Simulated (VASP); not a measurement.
Output of a VASP run:

**OSZICAR**
```
       N       E                     dE             d eps       ncg     rms          rms(c)
DAV:   1     0.400454346331E+02    0.40045E+02   -0.55746E+03   400   0.115E+03
DAV:   2    -0.618479135384E+01   -0.46230E+02   -0.44700E+02   518   0.202E+02
DAV:   3    -0.119365269596E+02   -0.57517E+01   -0.57352E+01   658   0.579E+01
DAV:   4    -0.122941522925E+02   -0.35763E+00   -0.35719E+00   624   0.144E+01
DAV:   5    -0.123003974732E+02   -0.62452E-02   -0.62448E-02   586   0.194E+00    0.381E+00
DAV:   6    -0.119956499659E+02    0.30475E+00   -0.69541E-01   436   0.376E+00    0.292E+00
DAV:   7    -0.119817048192E+02    0.13945E-01   -0.19338E-01   560   0.217E+00    0.175E+00
DAV:   8    -0.119931265824E+02   -0.11422E-01   -0.33801E-02   524   0.128E+00    0.549E-01
DAV:   9    -0.119924401209E+02    0.68646E-03   -0.23956E-03   526   0.280E-01    0.221E-01
DAV:  10    -0.119931219154E+02   -0.68179E-03   -0.15407E-03   432   0.241E-01    0.121E-01
DAV:  11    -0.119931158452E+02    0.60702E-05   -0.70585E-05   580   0.650E-02    0.354E-02
DAV:  12    -0.119931232236E+02   -0.73783E-05   -0.12418E-05   444   0.254E-02    0.404E-03
DAV:  13    -0.119931227993E+02    0.42428E-06   -0.17981E-06   626   0.944E-03    0.690E-03
DAV:  14    -0.119931225779E+02    0.22138E-06   -0.23990E-07   450   0.415E-03    0.172E-03
DAV:  15    -0.119931226620E+02   -0.84085E-07   -0.37509E-08   258   0.214E-03
   1 F= -.12310964E+02 E0= -.12310964E+02  d E =-.192755E-11
```

**OUTCAR**
```
------------------------ aborting loop because EDIFF is reached ----------------------------------------
  Edisp (eV):   -0.31784
  FORCE on cell =-STRESS in cart. coord.  units (eV):
  Direction    XX          YY          ZZ          XY          YZ          ZX
  --------------------------------------------------------------------------------------
  Total      -0.67123    -0.67123    -0.67123     0.00000     0.00000     0.00000
  in kB     -22.63505   -22.63505   -22.63505     0.00000     0.00000     0.00000
  external pressure =      -22.64 kB  Pullay stress =        0.00 kB
  volume of cell :       47.51
      direct lattice vectors                 reciprocal lattice vectors
     0.000000000  2.874678410  2.874678410    -0.173932499  0.173932499  0.173932499
     2.874678410  0.000000000  2.874678410     0.173932499 -0.173932499  0.173932499
     2.874678410  2.874678410  0.000000000     0.173932499  0.173932499 -0.173932499
 POSITION                                       TOTAL-FORCE (eV/Angst)
 -----------------------------------------------------------------------------------
      1.43734      1.43734      1.43734         0.000000     -0.000000     -0.000000
      4.31202      4.31202      4.31202        -0.000000     -0.000000      0.000000
      0.00000      0.00000      0.00000         0.000000      0.000000      0.000000
 -----------------------------------------------------------------------------------
    total drift:                                0.000000     -0.000000      0.000000
  FREE ENERGIE OF THE ION-ELECTRON SYSTEM (eV)
  ---------------------------------------------------
  free  energy   TOTEN  =       -12.3109638002 eV

  energy  without entropy=      -12.3109638002  energy(sigma->0) =      -12.31096380
```
(Selected blocks of OUTCAR.)

POSCAR:
```
Li2S
1
    0.0000000000     2.8746784104     2.8746784104
    2.8746784104     0.0000000000     2.8746784104
    2.8746784104     2.8746784104     0.0000000000
Li S
2 1
Direct
  0.2500000000   0.2500000000   0.2500000000
  0.7500000000   0.7500000000   0.7500000000
  0.0000000000   0.0000000000   0.0000000000
```

Q: Reconstruct the remaining input files.

A: Several could match; the one computed here: the input of the run itself, PBE GGA with D4 dispersion, plane waves, VASP's PBE PAW potentials (set 64).

INCAR:
```
SYSTEM = Li2S
PREC = Accurate; ENCUT = 520; LREAL = .FALSE.
LASPH = .TRUE.
EDIFF = 1E-7; NELM = 100; ALGO = Normal
ISMEAR = 0; SIGMA = 0.05
GGA = PE; IVDW = 13
ISIF = 2
LWAVE = .FALSE.; LCHARG = .FALSE.
```

### KPOINTS
```
Automatic mesh
0
Gamma
 7 7 7
0 0 0
```

POTCAR, in this order: Li_sv S (PBE.64 set). Program: vasp_std.

The compound is Li2S in the antifluorite structure. This cell is one point of a volume scan, at 1.06 of the reference volume.
